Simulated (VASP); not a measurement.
# SiP (Pm-3m) in VASP: a series of runs

The runs below take SiP through single point, with PBE.

Program: VASP 6.6.1. These are calculated values, not measurements. Logs are shortened: lines on timing, memory, paths and dates and some standing lists are left out, and cuts for length are marked.

## Step 1: The cell of the first run

The structure is cubic, space group Pm-3m (No. 221). Conventional cell: a = 3.025 Å, b = 3.025 Å, c = 3.025 Å, α = 90.00°, β = 90.00°, γ = 90.00°. Within 3.5 Å of Si (site symmetry m-3m) lie 8 P at 2.62 Å and 6 Si at 3.03 Å. Within 3.5 Å of P (site symmetry m-3m) lie 8 Si at 2.62 Å and 6 P at 3.03 Å.

## Step 2: Single point, PBE

File INCAR:

```
SYSTEM = SiP
PREC = Accurate
ENCUT = 500
EDIFF = 1E-6
ISMEAR = -1
SIGMA = 0.1
LREAL = .False.
LASPH = .True.
NELM = 120
ALGO = Normal
ISIF = 2
LWAVE = .False.
LCHARG = .False.
GGA = PE
ISYM = 0
NBANDS = 12
GGA_COMPAT = .False.
```

File KPOINTS:

```
regular mesh
0
Gamma
  6 6 6
  0 0 0
```

File POSCAR:

```
SiP
1.0
    3.0250300000      0.0000000000      0.0000000000
    0.0000000000      3.0250300000      0.0000000000
    0.0000000000      0.0000000000      3.0250300000
Si P
1 1
Direct
    0.5000000000      0.5000000000      0.5000000000
    0.0000000000      0.0000000000      0.0000000000
```

Potentials or basis: VASP PAW PBE potentials, release 64 (Si, P).

Started as:

```console
cat potpaw_PBE.64/Si/POTCAR potpaw_PBE.64/P/POTCAR > POTCAR
mpirun -np 1 vasp_std > vasp.out
```

OUTCAR:

```text
SYSTEM = SiP
   PREC = Accurate
   ENCUT = 500
   EDIFF = 1E-6
   ISMEAR = -1
   LREAL = .False.
   LASPH = .True.
   NELM = 120
   ISIF = 2
   GGA = PE
   ISYM = 0

 ion  position               nearest neighbor table
   1  0.500  0.500  0.500-   2 2.62   2 2.62   2 2.62   2 2.62   2 2.62   2 2.62   2 2.62   2 2.62

   2  0.000  0.000  0.000-   1 2.62   1 2.62   1 2.62   1 2.62   1 2.62   1 2.62   1 2.62   1 2.62

IMPORTANT INFORMATION: All symmetrisations will be switched off!
NOSYMM: (Re-)initialisation of all symmetry stuff for point group C_1.

----------------------------------------------------------------------------------------

                                     Primitive cell

  volume of cell :      27.6815

  direct lattice vectors                    reciprocal lattice vectors
     3.025030000  0.000000000  0.000000000     0.330575234  0.000000000  0.000000000
     0.000000000  3.025030000  0.000000000     0.000000000  0.330575234  0.000000000
     0.000000000  0.000000000  3.025030000     0.000000000  0.000000000  0.330575234

  length of vectors
     3.025030000  3.025030000  3.025030000     0.330575234  0.330575234  0.330575234

  position of ions in fractional coordinates (direct lattice)
     0.500000000  0.500000000  0.500000000
     0.000000000  0.000000000  0.000000000

  ion indices of the primitive-cell ions
   primitive index   ion index
                 1           1
                 2           2

----------------------------------------------------------------------------------------

 KPOINTS: regular mesh

Automatic generation of k-mesh.
 Grid dimensions read from file:
 generate k-points for:    6    6    6

 Generating k-lattice:

  Cartesian coordinates                     Fractional coordinates (reciprocal lattice)
     0.055095872  0.000000000  0.000000000     0.166666667  0.000000000  0.000000000
     0.000000000  0.055095872  0.000000000     0.000000000  0.166666667  0.000000000
     0.000000000  0.000000000  0.055095872     0.000000000  0.000000000  0.166666667

  Length of vectors
     0.055095872  0.055095872  0.055095872

  Shift w.r.t. Gamma in fractional coordinates (k-lattice)
     0.000000000  0.000000000  0.000000000

 Subroutine IBZKPT returns following result:
 ===========================================

 Found    112 irreducible k-points:

 Following reciprocal coordinates:
            Coordinates               Weight
  0.000000  0.000000  0.000000      1.000000
  0.166667  0.000000  0.000000      2.000000
  0.000000  0.166667  0.000000      2.000000
  0.000000  0.000000  0.166667      2.000000
  0.333333  0.000000  0.000000      2.000000
  0.000000  0.333333  0.000000      2.000000
[... 16 lines left out ...]
  0.000000 -0.333333  0.166667      2.000000
[... 27 lines left out ...]
   ISYM   =      0    0-nonsym 1-usesym 2-fastsym
   POTIM  = 0.5000    time-step for ionic-motion
   TEBEG  =    0.0;   TEEND  =   0.0 temperature during run
   PSTRESS=    0.0 pullay stress
   NELECT =       9.0000    total number of electrons
   NUPDOWN=      -1.0000    fix difference up-down
   EMIN   =  10.00;   EMAX   =-10.00  energy-range for DOS
   EFERMI =   0.00;   METHOD = LEGACY
   ISMEAR =    -1;   SIGMA  =   0.10  broadening in eV -4-tet -1-fermi 0-gaus
   EFERMI_NEDOS =   21; number of points for ismear=-14 and -15
   IALGO  =     38    algorithm
   IMIX   =      4    mixing-type and parameters
     AMIX     =   0.40;   BMIX     =  1.00
     AMIX_MAG =   1.60;   BMIX_MAG =  1.00
  volume/ion in A,a.u.               =      13.84        93.40
  Fermi-wavevector in a.u.,A,eV,Ry     =   1.125709  2.127281 17.241573  1.267220
  Thomas-Fermi vector in A             =   2.262387
   LORBIT       =      0    0 simple, 1 ext, 2 COOP (PROOUT), +10 PAW based schemes
   GGA     = PE    functional components
   LHFCALC =     F    Hartree Fock is set to
   AEXX    =    0.0000 exact exchange contribution
   IVDW    =     0    specifies the selected vdW correction
   LEPSILON=     F    determine dielectric tensor
   LRPA    =     F    only Hartree local field effects (RPA)
 non-spin polarized calculation
  energy-cutoff  :      500.00
  volume of cell :       27.68
 maximum number of plane-waves:       739
 NGX is ok and might be reduce to    24
   NGX = 11   NGY = 11   NGZ = 11

 number of electron       8.9999999 magnetization

 Free energy of the ion-electron system (eV)
  ---------------------------------------------------
  ext. energy  EPLUGINS =         0.00000000
  ---------------------------------------------------
  free energy    TOTEN  =        -9.77317994 eV

  energy without entropy =       -9.73768551  energy(sigma->0) =       -9.75543273

 E-fermi :  10.5306     XC(G=0): -11.5268

 val. band max:       10.2553043112   @ k =   0.5000   0.3333   0.5000
 cond. band min:      10.5620798138   @ k =   0.0000  -0.1667   0.3333
 fundamental gap:      0.3067755026
 Fermi energy:        10.5305678501

 k-point     1 :       0.0000    0.0000    0.0000
  band No.  band energies     occupation
      1      -5.3345      2.00000
      2       8.7695      2.00000
      3       8.7695      2.00000
      4       8.7695      2.00000
      5       9.3947      1.99998
      6      12.7547      0.00000
      7      12.7547      0.00000
      8      20.4447      0.00000
      9      20.4447      0.00000
     10      20.4447      0.00000
     11      22.9411      0.00000
     12      22.9411      0.00000
[... 331 lines left out ...]
 k-point    24 :      -0.1667    0.0000    0.3333
  band No.  band energies     occupation
      1      -3.2491      2.00000
      2       2.0920      2.00000
      3       6.9768      2.00000
      4      10.5621      0.84373
      5      11.9865      0.00000
      6      13.3448      0.00000
      7      15.5781      0.00000
      8      17.2767      0.00000
      9      17.8614      0.00000
     10      21.2138      0.00000
     11      21.5484      0.00000
     12      22.2180      0.00000

 [... further k-points ...]
[... 5 lines left out ...]
  --------------------------------------------------------------------------------------
  -------------------------------------------------------------------------------------
  Total        0.6065707      0.6065708      0.6065713     -0.0000002     -0.0000007      0.0000002
  in kB       35.1077447     35.1077527     35.1077818     -0.0000136     -0.0000400      0.0000110
  external PRESSURE =      35.1077597 kB  Pullay stress =       0.0000000 kB

 VOLUME and BASIS-vectors are now :
 -----------------------------------------------------------------------------
  energy-cutoff  :      500.00
  volume of cell :       27.68
      direct lattice vectors                 reciprocal lattice vectors
     3.025030000  0.000000000  0.000000000     0.330575234  0.000000000  0.000000000
     0.000000000  3.025030000  0.000000000     0.000000000  0.330575234  0.000000000
     0.000000000  0.000000000  3.025030000     0.000000000  0.000000000  0.330575234

 POSITION                                       TOTAL-FORCE (eV/Angst)
 -----------------------------------------------------------------------------------
      1.51252      1.51252      1.51252        -0.000000      0.000000      0.000000
      0.00000      0.00000      0.00000         0.000000     -0.000000     -0.000000
 -----------------------------------------------------------------------------------
    total drift:                               -0.000000      0.000000     -0.000000

  FREE ENERGIE OF THE ION-ELECTRON SYSTEM (eV)
  ---------------------------------------------------
  free  energy   TOTEN  =        -9.7731799437 eV

  energy  without entropy=       -9.7376855076  energy(sigma->0) =       -9.75543273
```

Run time: 14 s. Hardware: 1 thread of Intel Xeon (Emerald Rapids), shared host; peak memory 0.15 GiB.

What came out:

- Free energy: -9.7732 eV
- Pressure: 3.5 GPa
- Band gap on the k mesh: zero (an odd number of electrons rules out a gap without spin polarisation)

Caveat: the cell stands under pressure; an odd number of electrons without spin polarisation forces a metal; a magnetic or distorted state may lie lower.

## Step 3: Single point, PBE

Edit INCAR of step 2 so:

```diff
@@ -14,3 +14,2 @@
 GGA = PE
-ISYM = 0
 NBANDS = 12
```

KPOINTS is that of step 2.

POSCAR is that of step 2.

Potentials or basis: VASP PAW PBE potentials, release 64 (Si, P).

Started as:

```console
cat potpaw_PBE.64/Si/POTCAR potpaw_PBE.64/P/POTCAR > POTCAR
mpirun -np 1 vasp_std > vasp.out
```

OUTCAR:

```text
SYSTEM = SiP
   PREC = Accurate
   ENCUT = 500
   EDIFF = 1E-6
   ISMEAR = -1
   LREAL = .False.
   LASPH = .True.
   NELM = 120
   ISIF = 2
   GGA = PE

 ion  position               nearest neighbor table
   1  0.500  0.500  0.500-   2 2.62   2 2.62   2 2.62   2 2.62   2 2.62   2 2.62   2 2.62   2 2.62

   2  0.000  0.000  0.000-   1 2.62   1 2.62   1 2.62   1 2.62   1 2.62   1 2.62   1 2.62   1 2.62

  LATTYP: Found a simple cubic cell.
 ALAT       =     3.0250300000

  Lattice vectors:

 A1 = (   3.0250300000,   0.0000000000,   0.0000000000)
 A2 = (   0.0000000000,   3.0250300000,   0.0000000000)
 A3 = (   0.0000000000,   0.0000000000,   3.0250300000)

Analysis of symmetry for initial positions (statically):
=====================================================================
 Subroutine PRICEL returns:
 Original cell was already a primitive cell.

 Routine SETGRP: Setting up the symmetry group for a
 simple cubic supercell.

 Subroutine GETGRP returns: Found 48 space group operations
 (whereof 48 operations were pure point group operations)
 out of a pool of 48 trial point group operations.

The static configuration has the point symmetry O_h .

Analysis of symmetry for dynamics (positions and initial velocities):
=====================================================================
 Subroutine PRICEL returns:
 Original cell was already a primitive cell.

 Routine SETGRP: Setting up the symmetry group for a
 simple cubic supercell.

 Subroutine GETGRP returns: Found 48 space group operations
 (whereof 48 operations were pure point group operations)
 out of a pool of 48 trial point group operations.

The dynamic configuration has the point symmetry O_h .

 Subroutine INISYM returns: Found 48 space group operations
 (whereof 48 operations are pure point group operations),
 and found     1 'primitive' translations

----------------------------------------------------------------------------------------

                                     Primitive cell

  volume of cell :      27.6815

  direct lattice vectors                    reciprocal lattice vectors
     3.025030000  0.000000000  0.000000000     0.330575234  0.000000000  0.000000000
     0.000000000  3.025030000  0.000000000     0.000000000  0.330575234  0.000000000
     0.000000000  0.000000000  3.025030000     0.000000000  0.000000000  0.330575234

  length of vectors
     3.025030000  3.025030000  3.025030000     0.330575234  0.330575234  0.330575234

  position of ions in fractional coordinates (direct lattice)
     0.500000000  0.500000000  0.500000000
     0.000000000  0.000000000  0.000000000

  ion indices of the primitive-cell ions
   primitive index   ion index
                 1           1
                 2           2

----------------------------------------------------------------------------------------

 KPOINTS: regular mesh

Automatic generation of k-mesh.
 Grid dimensions read from file:
 generate k-points for:    6    6    6

 Generating k-lattice:

  Cartesian coordinates                     Fractional coordinates (reciprocal lattice)
[... 20 lines left out ...]
  0.500000  0.000000  0.000000      3.000000
  0.166667  0.166667  0.000000     12.000000
  0.333333  0.166667  0.000000     24.000000
[... 12 lines left out ...]
  0.500000  0.500000  0.333333      6.000000
  0.500000  0.500000  0.500000      1.000000
   k-points           NKPTS =     20   k-points in BZ     NKDIM =     20   number of bands    NBANDS=     12
   number of dos      NEDOS =    301   number of ions     NIONS =      2
   total plane-waves  NPLWV =  13824
   dimension x,y,z NGX =    24 NGY =   24 NGZ =   24
   dimension x,y,z NGXF=    48 NGYF=   48 NGZF=   48
   ions per type =               1   1
   NGX,Y,Z   is equivalent  to a cutoff of  13.19, 13.19, 13.19 a.u.
   NGXF,Y,Z  is equivalent  to a cutoff of  26.38, 26.38, 26.38 a.u.
 SYSTEM =  SiP
   PREC   = accura    normal or accurate (medium, high low for compatibility)
   ISTART =      0    job   : 0-new  1-cont  2-samecut
   ICHARG =      2    charge: 1-file 2-atom 10-const
   ISPIN  =      1    spin polarized calculation?
   LNONCOLLINEAR =      F non collinear calculations
   LSORBIT =      F    spin-orbit coupling
   LASPH  =      T    aspherical Exc in radial PAW
   ENCUT  =  500.0 eV  36.75 Ry    6.06 a.u.   5.52  5.52  5.52*2*pi/ulx,y,z
   NELM   =    120;   NELMIN=  2; NELMDL= -5     # of ELM steps
   EDIFF  = 0.1E-05   stopping-criterion for ELM
   LREAL  =      F    real-space projection
   EDIFFG = 0.1E-04   stopping-criterion for IOM
   NSW    =      0    number of steps for IOM
   IBRION =     -1    ionic relax: 0-MD 1-quasi-New 2-CG
   NFREE  =      0    steps in history (QN), initial steepest desc. (CG)
   ISIF   =      2    stress and relaxation
   ISYM   =      2    0-nonsym 1-usesym 2-fastsym
   POTIM  = 0.5000    time-step for ionic-motion
   TEBEG  =    0.0;   TEEND  =   0.0 temperature during run
   PSTRESS=    0.0 pullay stress
   NELECT =       9.0000    total number of electrons
   NUPDOWN=      -1.0000    fix difference up-down
   EMIN   =  10.00;   EMAX   =-10.00  energy-range for DOS
   EFERMI =   0.00;   METHOD = LEGACY
   ISMEAR =    -1;   SIGMA  =   0.10  broadening in eV -4-tet -1-fermi 0-gaus
   EFERMI_NEDOS =   21; number of points for ismear=-14 and -15
   IALGO  =     38    algorithm
   IMIX   =      4    mixing-type and parameters
     AMIX     =   0.40;   BMIX     =  1.00
     AMIX_MAG =   1.60;   BMIX_MAG =  1.00
  volume/ion in A,a.u.               =      13.84        93.40
  Fermi-wavevector in a.u.,A,eV,Ry     =   1.125709  2.127281 17.241573  1.267220
  Thomas-Fermi vector in A             =   2.262387
   LORBIT       =      0    0 simple, 1 ext, 2 COOP (PROOUT), +10 PAW based schemes
   GGA     = PE    functional components
   LHFCALC =     F    Hartree Fock is set to
   AEXX    =    0.0000 exact exchange contribution
   IVDW    =     0    specifies the selected vdW correction
   LEPSILON=     F    determine dielectric tensor
   LRPA    =     F    only Hartree local field effects (RPA)
 non-spin polarized calculation
  energy-cutoff  :      500.00
  volume of cell :       27.68
 maximum number of plane-waves:       739
 NGX is ok and might be reduce to    24
   NGX = 11   NGY = 11   NGZ = 11

 number of electron       8.9999999 magnetization

 Free energy of the ion-electron system (eV)
  ---------------------------------------------------
  ext. energy  EPLUGINS =         0.00000000
  ---------------------------------------------------
  free energy    TOTEN  =        -9.77317994 eV

  energy without entropy =       -9.73768550  energy(sigma->0) =       -9.75543272

 E-fermi :  10.5306     XC(G=0): -11.5268

 val. band max:       10.2553040103   @ k =   0.5000   0.5000   0.3333
 cond. band min:      10.5620804555   @ k =   0.3333   0.1667   0.0000
 fundamental gap:      0.3067764452
 Fermi energy:        10.5305682300

 k-point     1 :       0.0000    0.0000    0.0000
  band No.  band energies     occupation
      1      -5.3345      2.00000
      2       8.7695      2.00000
      3       8.7695      2.00000
      4       8.7695      2.00000
      5       9.3947      1.99998
      6      12.7547      0.00000
      7      12.7547      0.00000
      8      20.4447      0.00000
      9      20.4447      0.00000
     10      20.4447      0.00000
     11      22.9411      0.00000
     12      22.9411      0.00000
[... 271 lines left out ...]
 k-point    20 :       0.5000    0.5000    0.5000
  band No.  band energies     occupation
      1       2.8322      2.00000
      2       6.1104      2.00000
      3       6.1104      2.00000
      4       6.1104      2.00000
      5       7.2435      2.00000
      6       7.5203      2.00000
      7       7.5203      2.00000
      8       7.5203      2.00000
      9      30.0519      0.00000
     10      30.0519      0.00000
     11      30.0520      0.00000
     12      31.0307      0.00000

------------------------ aborting loop because EDIFF is reached ----------------------------------------

  FORCE on cell =-STRESS in cart. coord.  units (eV):
  Direction    XX          YY          ZZ          XY          YZ          ZX
  --------------------------------------------------------------------------------------
  -------------------------------------------------------------------------------------
  Total        0.6065635      0.6065635      0.6065635      0.0000000     -0.0000000      0.0000000
  in kB       35.1073307     35.1073307     35.1073307      0.0000000     -0.0000000      0.0000000
  external PRESSURE =      35.1073307 kB  Pullay stress =       0.0000000 kB

 VOLUME and BASIS-vectors are now :
 -----------------------------------------------------------------------------
  energy-cutoff  :      500.00
  volume of cell :       27.68
      direct lattice vectors                 reciprocal lattice vectors
     3.025030000  0.000000000  0.000000000     0.330575234  0.000000000  0.000000000
     0.000000000  3.025030000  0.000000000     0.000000000  0.330575234  0.000000000
     0.000000000  0.000000000  3.025030000     0.000000000  0.000000000  0.330575234

 POSITION                                       TOTAL-FORCE (eV/Angst)
 -----------------------------------------------------------------------------------
      1.51252      1.51252      1.51252         0.000000      0.000000      0.000000
      0.00000      0.00000      0.00000         0.000000      0.000000      0.000000
 -----------------------------------------------------------------------------------
    total drift:                               -0.000000      0.000000      0.000000

  FREE ENERGIE OF THE ION-ELECTRON SYSTEM (eV)
  ---------------------------------------------------
  free  energy   TOTEN  =        -9.7731799435 eV

  energy  without entropy=       -9.7376855011  energy(sigma->0) =       -9.75543272
```

Wall time 4.2 s (1 thread of Intel Xeon 8481C, shared host); peak memory 0.13 GiB.

Results:

| Property | Result |
| --- | --- |
| Free energy | -9.7732 eV |
| Pressure | 3.5 GPa |
| Band gap on the k mesh | zero (an odd number of electrons rules out a gap without spin polarisation) |

Caveat: the cell stands under pressure; an odd number of electrons without spin polarisation forces a metal; a magnetic or distorted state may lie lower.

The gap in the log of VASP goes by the Fermi energy; the results here count the filled bands.